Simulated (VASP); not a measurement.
Calculation: PBEsol GGA, VASP's PBE PAW potentials (set 64) (plane waves; VASP).

VASP ran on this input.

File KPOINTS:
```
Automatic mesh
0
gamma
6 6 5
0 0 0
```

File POSCAR:
```
Ir3W
1
    4.5960000000     0.0000000000     0.0000000000
   -2.2980000000     3.9802530000     0.0000000000
    0.0000000000     0.0000000000     4.3900000000
W Ir
2 6
Direct
  0.3333330000   0.6666670000   0.2500000000
  0.6666670000   0.3333330000   0.7500000000
  0.8330000000   0.6660000000   0.2500000000
  0.1670000000   0.8330000000   0.7500000000
  0.3340000000   0.1670000000   0.2500000000
  0.1670000000   0.3340000000   0.7500000000
  0.8330000000   0.1670000000   0.2500000000
  0.6660000000   0.8330000000   0.7500000000
```

### INCAR
```
SYSTEM = Ir3W
PREC = Accurate
ENCUT = 300
EDIFF = 1E-6
NELM = 100
ALGO = Normal
LREAL = .FALSE.
LASPH = .TRUE.
ISMEAR = 0
SIGMA = 0.2
GGA = PS
LMAXMIX = 6
LWAVE = .FALSE.
LCHARG = .FALSE.
ISIF = 2
```

POTCAR, in this order: W_sv Ir (PBE.64 set). Program: vasp_std.

What VASP printed:

OUTCAR:
```
 ion  position               nearest neighbor table
   1  0.333  0.667  0.250-   3 2.30   5 2.30   7 2.30   7 2.30   3 2.30   5 2.30   4 2.56   4 2.56
                             8 2.56   8 2.56   6 2.56   6 2.56   2 3.44   2 3.44   2 3.44   2 3.44
   2  0.667  0.333  0.750-   6 2.30   8 2.30   4 2.30   4 2.30   6 2.30   8 2.30   7 2.56   7 2.56
                             5 2.56   5 2.56   3 2.56   3 2.56   1 3.44   1 3.44   1 3.44   1 3.44
   3  0.833  0.666  0.250-   5 2.29   7 2.29   1 2.30   1 2.30   7 2.30   5 2.30   2 2.56   2 2.56
                             8 2.57   4 2.57   4 2.57   8 2.57
   4  0.167  0.833  0.750-   8 2.29   6 2.29   2 2.30   2 2.30   8 2.30   6 2.30   1 2.56   1 2.56
                             3 2.57   3 2.57   5 2.57   5 2.57
   5  0.334  0.167  0.250-   7 2.29   3 2.29   1 2.30   1 2.30   7 2.30   3 2.30   2 2.56   2 2.56
                             6 2.57   6 2.57   4 2.57   4 2.57
   6  0.167  0.334  0.750-   4 2.29   8 2.29   2 2.30   2 2.30   4 2.30   8 2.30   1 2.56   1 2.56
                             7 2.57   5 2.57   7 2.57   5 2.57
   7  0.833  0.167  0.250-   5 2.29   3 2.29   1 2.30   1 2.30   5 2.30   3 2.30   2 2.56   2 2.56
                             6 2.57   6 2.57   8 2.57   8 2.57
   8  0.666  0.833  0.750-   4 2.29   6 2.29   2 2.30   2 2.30   4 2.30   6 2.30   1 2.56   1 2.56
                             3 2.57   3 2.57   7 2.57   7 2.57
  LATTYP: Found a hexagonal cell.
 ALAT       =     4.5960000000
 C/A-ratio  =     0.9551784160
 Subroutine PRICEL returns:
 Original cell was already a primitive cell.
 Subroutine GETGRP returns: Found 24 space group operations
The static configuration has the point symmetry D_3d.
 The point group associated with its full space group is D_6h.
...
```

OSZICAR:
```
       N       E                     dE             d eps       ncg     rms          rms(c)
DAV:   1     0.899446273735E+03    0.89945E+03   -0.28578E+04  2154   0.129E+03
DAV:   2    -0.136719284513E+01   -0.90081E+03   -0.87378E+03  2076   0.522E+02
DAV:   3    -0.588250671780E+02   -0.57458E+02   -0.54368E+02  2430   0.137E+02
DAV:   4    -0.610084407224E+02   -0.21834E+01   -0.21468E+01  2520   0.249E+01
DAV:   5    -0.610657626355E+02   -0.57322E-01   -0.57241E-01  2457   0.384E+00    0.118E+02
DAV:   6    -0.581749112597E+02    0.28909E+01   -0.23183E+00  2795   0.101E+01    0.645E+01
DAV:   7    -0.569393182735E+02    0.12356E+01   -0.25744E+00  2453   0.101E+01    0.758E+00
DAV:   8    -0.567340146253E+02    0.20530E+00   -0.76821E-01  2732   0.645E+00    0.188E+00
DAV:   9    -0.567287072925E+02    0.53073E-02   -0.57861E-02  2513   0.158E+00    0.683E-01
DAV:  10    -0.567287321341E+02   -0.24842E-04   -0.23970E-03  2407   0.320E-01    0.194E-01
DAV:  11    -0.567288171022E+02   -0.84968E-04   -0.22535E-04  2537   0.985E-02    0.582E-02
DAV:  12    -0.567287698523E+02    0.47250E-04   -0.65803E-05  2313   0.643E-02    0.138E-02
DAV:  13    -0.567287695622E+02    0.29011E-06   -0.33505E-06  2027   0.109E-02
   1 F= -.56728770E+02 E0= -.56685213E+02  d E =-.871140E-01
```

**OUTCAR**
```
------------------------ aborting loop because EDIFF is reached ----------------------------------------
  FORCE on cell =-STRESS in cart. coord.  units (eV):
  Direction    XX          YY          ZZ          XY          YZ          ZX
  --------------------------------------------------------------------------------------
  Total      222.4695935    222.4696208     79.8636283      0.0000000      0.0000000     -0.0000000
  in kB     4438.3957647   4438.3963094   1593.3251113      0.0000000      0.0000000     -0.0000000
  external PRESSURE =    3490.0390618 kB  Pullay stress =       0.0000000 kB
  volume of cell :       80.31
      direct lattice vectors                 reciprocal lattice vectors
     4.596000000  0.000000000  0.000000000     0.217580505  0.125620155  0.000000000
    -2.298000000  3.980253000  0.000000000     0.000000000  0.251240311  0.000000000
     0.000000000  0.000000000  4.390000000     0.000000000  0.000000000  0.227790433
 POSITION                                       TOTAL-FORCE (eV/Angst)
 -----------------------------------------------------------------------------------
     -0.00000      2.65350      1.09750        -0.000000     -0.000000      0.000000
      2.29800      1.32675      3.29250        -0.000000     -0.000000      0.000000
      2.29800      2.65085      1.09750        -0.000000      0.404705      0.000000
     -1.14670      3.31555      3.29250        -0.350485      0.202353      0.000000
      1.15130      0.66470      1.09750        -0.350485     -0.202353      0.000000
      0.00000      1.32940      3.29250        -0.000000     -0.404705      0.000000
      3.44470      0.66470      1.09750         0.350485     -0.202353      0.000000
      1.14670      3.31555      3.29250         0.350485      0.202353      0.000000
 -----------------------------------------------------------------------------------
    total drift:                                0.000394     -0.000227      0.000330
  FREE ENERGIE OF THE ION-ELECTRON SYSTEM (eV)
  ---------------------------------------------------
  free  energy   TOTEN  =       -56.7287695622 eV

  energy  without entropy=      -56.6416555792  energy(sigma->0) =      -56.68521257
```
(Selected blocks of OUTCAR.)

### OUTCAR
```
 val. band max:       17.7098121030   @ k =   0.1667   0.0000   0.2000

 cond. band min:      17.7334064195   @ k =   0.3333   0.3333   0.2000


 Fermi energy:        17.7142251329

 k-point     1 :       0.0000    0.0000    0.0000
  band No.  band energies     occupation
      1     -56.7512      2.00000
      2     -56.7458      2.00000
      3     -21.5543      2.00000
      4     -21.5543      2.00000
      5     -21.5121      2.00000
      6     -21.5121      2.00000
      7     -21.3392      2.00000
      8     -21.2657      2.00000
      9       3.4458      2.00000
     10       5.6292      2.00000
     11       5.6292      2.00000
     12       5.6341      2.00000
     13       5.6502      2.00000
     14       6.4163      2.00000
     15       6.4163      2.00000
     16       6.6269      2.00000
     17       6.7736      2.00000
     18       6.7913      2.00000
     19       6.7914      2.00000
     20       9.6019      2.00000
     21      10.9580      2.00000
     22      11.0198      2.00000
     23      11.0198      2.00000
     24      12.2805      2.00000
     25      12.2806      2.00000
     26      12.7175      2.00000
     27      12.7175      2.00000
     28      13.0529      2.00000
     29      13.0529      2.00000
     30      13.1342      2.00000
     31      14.1264      2.00000
     32      14.4382      2.00000
     33      14.4382      2.00000
     34      14.5292      2.00000
     35      14.5292      2.00000
     36      15.1344      2.00000
     37      15.5578      2.00000
     38      17.0350      2.00000
     39      17.0351      2.00000
     40      18.9186      0.00000
     41      20.6981      0.00000
     42      20.6981      0.00000
     43      21.5471      0.00000
     44      21.5471      0.00000
     45      21.5699      0.00000
     46      21.8741      0.00000
     47      23.5386      0.00000
     48      23.5387      0.00000
     49      23.9344      0.00000

 k-point     2 :       0.1667    0.0000    0.0000
...
```

At this cut-off the stress carries a Pulay error, which pulls relaxed volumes low. Unless said otherwise, spin-orbit coupling is left out, though it shifts the bands of the heavy elements here.

The cell is typed from an Ir3W entry of the Crystallography Open Database, whose lattice lengths are probably misprinted: Ir–Ir contacts of 2.29 Å are far too short for the metal at ambient pressure, and the computed pressure is about 349 GPa. Take it as a hypothetical, strongly compressed cell. Its energy, bands and stress don't describe real Ir3W at ambient conditions. The cell was not relaxed at this level.
